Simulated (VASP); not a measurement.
VASP ran on this input.

File KPOINTS:
```
Automatic mesh
0
Gamma
13 13 13
0 0 0
```

**INCAR**
```
SYSTEM = Fe
PREC = Accurate
ENCUT = 180
EDIFF = 1E-6
NELM = 100
ALGO = Normal
LREAL = .FALSE.
LASPH = .TRUE.
ISMEAR = 1
SIGMA = 0.1
GGA = PE
LMAXMIX = 4
ISPIN = 2
MAGMOM = 2.5
LORBIT = 10
LWAVE = .FALSE.
LCHARG = .FALSE.
ISIF = 3
IBRION = 2
NSW = 40
EDIFFG = -0.01
```

File POSCAR:
```
Fe
1
   -1.4350000000     1.4350000000     1.4350000000
    1.4350000000    -1.4350000000     1.4350000000
    1.4350000000     1.4350000000    -1.4350000000
Fe
1
Direct
  0.0000000000   0.0000000000   0.0000000000
```

POTCAR, in this order: Fe (PBE.64 set). Program: vasp_std.

The resulting files:

### standard output
```
 POSCAR found type information on POSCAR Fe
 POSCAR found :  1 types and       1 ions
 Reading from existing POTCAR
 Reading from existing POTCAR
 LDA part: xc-table for (Slater+PW92), standard interpolation
 POSCAR, INCAR and KPOINTS ok, starting setup
 WAVECAR not read
 entering main loop
       N       E                     dE             d eps       ncg     rms          rms(c)
DAV:   1     0.886050550860E+00    0.88605E+00   -0.23488E+03  3283   0.378E+02
DAV:   2    -0.897214368159E+01   -0.98582E+01   -0.91638E+01  3091   0.713E+01
DAV:   3    -0.901532019453E+01   -0.43177E-01   -0.43119E-01  3300   0.513E+00
DAV:   4    -0.901535172433E+01   -0.31530E-04   -0.31529E-04  3224   0.147E-01
DAV:   5    -0.901535178404E+01   -0.59714E-07   -0.59076E-07  2846   0.602E-03    0.167E+01
DAV:   6    -0.694587764131E+01    0.20695E+01   -0.19744E+01  3095   0.419E+01    0.379E+00
DAV:   7    -0.695870883967E+01   -0.12831E-01   -0.64233E-01  3083   0.707E+00    0.153E+00
DAV:   8    -0.696009013031E+01   -0.13813E-02   -0.96477E-03  3110   0.602E-01    0.711E-01
DAV:   9    -0.695890478062E+01    0.11853E-02   -0.27889E-03  3477   0.320E-01    0.236E-01
DAV:  10    -0.695838144500E+01    0.52334E-03   -0.87639E-04  3115   0.283E-01    0.843E-02
DAV:  11    -0.695824554137E+01    0.13590E-03   -0.10575E-04  3078   0.849E-02    0.208E-02
DAV:  12    -0.695819479365E+01    0.50748E-04   -0.93549E-06  3099   0.275E-02    0.105E-02
DAV:  13    -0.695821056148E+01   -0.15768E-04   -0.37884E-07  1582   0.507E-03    0.463E-03
DAV:  14    -0.695820363850E+01    0.69230E-05   -0.33008E-07  1514   0.479E-03    0.239E-03
DAV:  15    -0.695820684939E+01   -0.32109E-05   -0.42568E-08  1515   0.148E-03    0.266E-04
DAV:  16    -0.695820611245E+01    0.73694E-06   -0.27787E-09  1513   0.457E-04
   1 F= -.69582061E+01 E0= -.69580031E+01  d E =-.695821E+01  mag=     2.2061
 curvature:   0.00 expect dE= 0.000E+00 dE for cont linesearch  0.000E+00
 trial: gam= 0.00000 g(F)=  0.850E-63 g(S)=  0.390E+02 ort = 0.000E+00 (trialstep = 0.100E+01)
 search vector abs. value=  0.390E+02
 bond charge predicted

 -----------------------------------------------------------------------------
|                                                                             |
|     EEEEEEE  RRRRRR   RRRRRR   OOOOOOO  RRRRRR      ###     ###     ###     |
|     E        R     R  R     R  O     O  R     R     ###     ###     ###     |
|     E        R     R  R     R  O     O  R     R     ###     ###     ###     |
|     EEEEE    RRRRRR   RRRRRR   O     O  RRRRRR       #       #       #      |
|     E        R   R    R   R    O     O  R   R                               |
|     E        R    R   R    R   O     O  R    R      ###     ###     ###     |
|     EEEEEEE  R     R  R     R  OOOOOOO  R     R     ###     ###     ###     |
|                                                                             |
|     Orbital orthonormalization failed in the inversion of matrix            |
|     LAPACK: Routine ZPOTRF failed! kpoint: 1 spin: 1                        |
|                                                                             |
|     Possible solutions for this issue are:                                  |
|     - Please check whether the atoms are too close to each other.           |
|     - Decreasing POTIM might help during relaxations or MDs.                |
|     - Deleting CHGCAR or WAVECAR if incompatible with the structure.        |
|     - Try calculating without symmetrizing (ISYM = 0 or ISYM = -1).         |
|                                                                             |
|       ---->  I REFUSE TO CONTINUE WITH THIS SICK JOB ... BYE!!! <----       |
|                                                                             |
 -----------------------------------------------------------------------------
```

### Question
From input and log, find the fault in this run and mend it.

### Answer
The cause: ENCUT is too low for a cell relaxation, so a huge false (Pulay) stress pulls the cell inwards, and the first cell step shrinks it far too much. VASP stops with an error: Orbital orthonormalization failed in the inversion of matrix LAPACK: Routine ZPOTRF failed! kpoint: 1 spin: 1 Possible solutions for this issue are: - Please check whether the atoms are too close to each other. - Decreasing POTIM might help during relaxations or MDs. - Deleting CHGCAR or WAVECAR if incompatible with the structure. - Try calculating without symmetrizing (ISYM = 0 or ISYM = -1). ----> I REFUSE TO CONTINUE WITH THIS SICK JOB ... BYE!!! <---- To mend it, set ENCUT = 400.

The mended run (PBE GGA, plane waves, VASP's PBE PAW potentials (set 64)) converges, and its OSZICAR ends with
```
   3 F= -.82417107E+01 E0= -.82415425E+01  d E =-.154518E-01  mag=     2.1225
```

The compound is Fe in the bcc structure. The mended run relaxed the cell at this level, from 11.82 to 11.26 Å^3, keeping the plane-wave basis of the starting cell.
